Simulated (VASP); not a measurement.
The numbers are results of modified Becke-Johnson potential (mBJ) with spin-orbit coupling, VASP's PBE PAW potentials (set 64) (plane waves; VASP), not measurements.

A VASP calculation is set up with these files.

KPOINTS:
```
Automatic mesh
0
Gamma
4 4 4
0 0 0
```

POSCAR:
```
Cd3HgTe4
6.6222990
  0.9999999487   0.0000000000   0.0000000000
  0.0000000000   0.9999999487   0.0000000000
  0.0000000000   0.0000000000   0.9999999487
Hg Te Cd
1 4 3
Cartesian
  0.0000000000   0.0000000000   0.0000000000
  0.2507478168   0.2507478168   0.2507478168
  0.7492521319   0.7492521319   0.2507478168
  0.7492521319   0.2507478168   0.7492521319
  0.2507478168   0.7492521319   0.7492521319
  0.4999999743   0.4999999743   0.0000000000
  0.4999999743   0.0000000000   0.4999999743
  0.0000000000   0.4999999743   0.4999999743
```

### INCAR
```
ALGO  =  Normal
EDIFF  =  1E-6
ENCUT  =  400
GGA_COMPAT  =  .False.
ISIF  =  0
ISMEAR  =  0
LASPH  =  .True.
LCHARG  =  .False.
LMAXMIX  =  6
LMIXTAU  =  .True.
LREAL  =  .False.
LSORBIT  =  .True.
LWAVE  =  .False.
MAGMOM  =  24*0
METAGGA  =  MBJ
NELM  =  200
PREC  =  Accurate
SIGMA  =  0.05
SYSTEM  =  Cd3HgTe4
```

POTCAR, in this order: Hg Te Cd (PBE.64 set). Program: vasp_ncl. Read from the step before: WAVECAR.

What VASP printed:

**OUTCAR**
```
 ion  position               nearest neighbor table
   1  0.000  0.000  0.000-   2 2.88   3 2.88   4 2.88   5 2.88
   2  0.251  0.251  0.251-   6 2.86   7 2.86   8 2.86   1 2.88
   3  0.749  0.749  0.251-   6 2.86   7 2.86   8 2.86   1 2.88
   4  0.749  0.251  0.749-   6 2.86   7 2.86   8 2.86   1 2.88
   5  0.251  0.749  0.749-   6 2.86   7 2.86   8 2.86   1 2.88
   6  0.500  0.500  0.000-   2 2.86   3 2.86   4 2.86   5 2.86
   7  0.500  0.000  0.500-   2 2.86   3 2.86   4 2.86   5 2.86
   8  0.000  0.500  0.500-   2 2.86   3 2.86   4 2.86   5 2.86
  LATTYP: Found a simple cubic cell.
 ALAT       =     6.6222986602
 Subroutine PRICEL returns:
 Original cell was already a primitive cell.
 Subroutine GETGRP returns: Found 24 space group operations
The static configuration has the point symmetry T_d .
The dynamic configuration has the point symmetry T_d .
The overall configuration has the point symmetry T_d .
 Subroutine INISYM returns: Found 24 space group operations
 Subroutine IBZKPT returns following result:
 Found     11 irreducible k-points:

 Following reciprocal coordinates:
            Coordinates               Weight
  0.000000  0.000000  0.000000      1.000000
  0.250000  0.000000  0.000000      6.000000
...
```

**OSZICAR**
```
       N       E                     dE             d eps       ncg     rms          rms(c)
DAV:   1     0.316694055950E+04    0.31669E+04   -0.35319E+00  1892   0.128E+01    0.566E+00
DAV:   2     0.316679852116E+04   -0.14204E+00   -0.40847E+00  1892   0.108E+01    0.807E+00
DAV:   3     0.316688621042E+04    0.87689E-01   -0.80957E-02  2100   0.130E+00    0.782E+00
DAV:   4     0.316721720203E+04    0.33099E+00   -0.59137E-02  1938   0.107E+00    0.645E+00
DAV:   5     0.316846770970E+04    0.12505E+01   -0.72802E-01  1956   0.434E+00    0.157E+00
DAV:   6     0.316894517924E+04    0.47747E+00   -0.13971E-01  1916   0.131E+00    0.134E+00
DAV:   7     0.316918225197E+04    0.23707E+00   -0.24860E-02  1994   0.612E-01    0.124E+00
DAV:   8     0.316925397193E+04    0.71720E-01   -0.94092E-03  1940   0.600E-01    0.568E-01
DAV:   9     0.316949440378E+04    0.24043E+00   -0.32038E-02  1916   0.712E-01    0.233E-01
DAV:  10     0.316952478203E+04    0.30378E-01   -0.56332E-03  1998   0.355E-01    0.292E-01
DAV:  11     0.316958944270E+04    0.64661E-01   -0.10733E-03  1952   0.186E-01    0.131E-01
DAV:  12     0.316958379757E+04   -0.56451E-02   -0.10711E-03  1952   0.170E-01    0.717E-02
DAV:  13     0.316961016098E+04    0.26363E-01   -0.19808E-04  2016   0.775E-02    0.575E-02
DAV:  14     0.316960656898E+04   -0.35920E-02   -0.56910E-05  2036   0.530E-02    0.344E-02
DAV:  15     0.316961446889E+04    0.78999E-02   -0.52018E-05  1976   0.356E-02    0.110E-02
DAV:  16     0.316961364147E+04   -0.82742E-03   -0.38561E-05  2012   0.250E-02    0.123E-02
DAV:  17     0.316961480306E+04    0.11616E-02   -0.69767E-06  1736   0.115E-02    0.121E-02
DAV:  18     0.316961313144E+04   -0.16716E-02   -0.11158E-06  1420   0.602E-03    0.493E-03
DAV:  19     0.316960994719E+04   -0.31843E-02   -0.18531E-06  1448   0.776E-03    0.870E-03
DAV:  20     0.316961123052E+04    0.12833E-02   -0.13076E-06  1352   0.787E-03    0.173E-03
DAV:  21     0.316961109294E+04   -0.13758E-03   -0.86687E-08  1078   0.191E-03    0.116E-03
DAV:  22     0.316961117097E+04    0.78029E-04   -0.34140E-08  1072   0.117E-03    0.112E-03
DAV:  23     0.316961104153E+04   -0.12943E-03   -0.99055E-09  1072   0.517E-04    0.776E-04
DAV:  24     0.316961096296E+04   -0.78568E-04   -0.34485E-09  1072   0.290E-04    0.465E-04
DAV:  25     0.316961092849E+04   -0.34469E-04   -0.72149E-10  1054   0.117E-04    0.388E-04
DAV:  26     0.316961089315E+04   -0.35342E-04   -0.40514E-10  1054   0.103E-04    0.230E-04
DAV:  27     0.316961082907E+04   -0.64079E-04   -0.57804E-10  1036   0.173E-04    0.702E-05
DAV:  28     0.316961082967E+04    0.60076E-06   -0.99171E-11  1036   0.529E-05
   1 F= 0.31696108E+04 E0= 0.31696108E+04  d E =-.684864E-13  mag=    -0.0000     0.0000    -0.0000
```

### OUTCAR
```
------------------------ aborting loop because EDIFF is reached ----------------------------------------
  volume of cell :      290.42
      direct lattice vectors                 reciprocal lattice vectors
     6.622298660  0.000000000  0.000000000     0.151004968  0.000000000  0.000000000
     0.000000000  6.622298660  0.000000000     0.000000000  0.151004968  0.000000000
     0.000000000  0.000000000  6.622298660     0.000000000  0.000000000  0.151004968
 POSITION                                       TOTAL-FORCE (eV/Angst)
 -----------------------------------------------------------------------------------
      0.00000      0.00000      0.00000         0.000000     -0.000000     -0.000000
      1.66053      1.66053      1.66053         0.223447      0.223447      0.223447
      4.96177      4.96177      1.66053        -0.223447     -0.223447      0.223447
      4.96177      1.66053      4.96177        -0.223447      0.223447     -0.223447
      1.66053      4.96177      4.96177         0.223447     -0.223447     -0.223447
      3.31115      3.31115      0.00000         0.000000      0.000000     -0.000000
      3.31115      0.00000      3.31115         0.000000     -0.000000      0.000000
      0.00000      3.31115      3.31115         0.000000      0.000000     -0.000000
 -----------------------------------------------------------------------------------
    total drift:                               -0.000000     -0.000000     -0.000000
  FREE ENERGIE OF THE ION-ELECTRON SYSTEM (eV)
  ---------------------------------------------------
  free  energy   TOTEN  =      3169.6108296739 eV

  energy  without entropy=     3169.6108296739  energy(sigma->0) =     3169.61082967

     CMBJ =    1.0000

     CMBJA=   -0.0120

     CMBJB=    1.0230

     CMBJE=    0.5000

    CMBJ =    1.2456

 Ion:    1  E_soc:     -0.5346587

 Ion:    2  E_soc:     -0.1891220

 Ion:    3  E_soc:     -0.1891220

 Ion:    4  E_soc:     -0.1891220

 Ion:    5  E_soc:     -0.1891220

 Ion:    6  E_soc:     -0.0536105

 Ion:    7  E_soc:     -0.0536105

 Ion:    8  E_soc:     -0.0536105
```
(Selected blocks of OUTCAR.)

**OUTCAR**
```
 val. band max:        2.2930280464   @ k =   0.0000   0.0000   0.0000

 cond. band min:       3.1581999955   @ k =   0.0000   0.0000   0.0000


 Fermi energy:         2.5342660370

 k-point     1 :       0.0000    0.0000    0.0000
  band No.  band energies     occupation
      1      -8.6804      1.00000
      2      -8.6804      1.00000
      3      -8.2857      1.00000
      4      -8.2857      1.00000
      5      -8.2794      1.00000
      6      -8.2794      1.00000
      7      -8.2794      1.00000
      8      -8.2794      1.00000
      9      -6.5320      1.00000
     10      -6.5320      1.00000
     11      -6.5320      1.00000
     12      -6.5320      1.00000
     13      -6.4993      1.00000
     14      -6.4993      1.00000
     15      -6.3751      1.00000
     16      -6.3751      1.00000
     17      -6.3751      1.00000
     18      -6.3751      1.00000
     19      -6.2592      1.00000
     20      -6.2592      1.00000
     21      -5.9000      1.00000
     22      -5.9000      1.00000
     23      -5.8050      1.00000
     24      -5.8050      1.00000
     25      -5.7983      1.00000
     26      -5.7983      1.00000
     27      -5.7983      1.00000
     28      -5.7983      1.00000
     29      -5.7739      1.00000
     30      -5.7739      1.00000
     31      -5.7739      1.00000
     32      -5.7739      1.00000
     33      -5.5883      1.00000
     34      -5.5883      1.00000
     35      -5.5883      1.00000
     36      -5.5883      1.00000
     37      -5.5580      1.00000
     38      -5.5580      1.00000
     39      -5.1407      1.00000
     40      -5.1407      1.00000
     41      -5.1407      1.00000
     42      -5.1407      1.00000
     43      -3.4970      1.00000
     44      -3.4970      1.00000
     45      -3.4686      1.00000
     46      -3.4686      1.00000
     47      -3.4686      1.00000
     48      -3.4686      1.00000
     49      -2.2700      1.00000
     50      -2.2700      1.00000
     51      -1.6292      1.00000
...
```

mBJ is a potential without an energy functional, so only the levels count.

The cell's shape comes from a PBE relaxation.
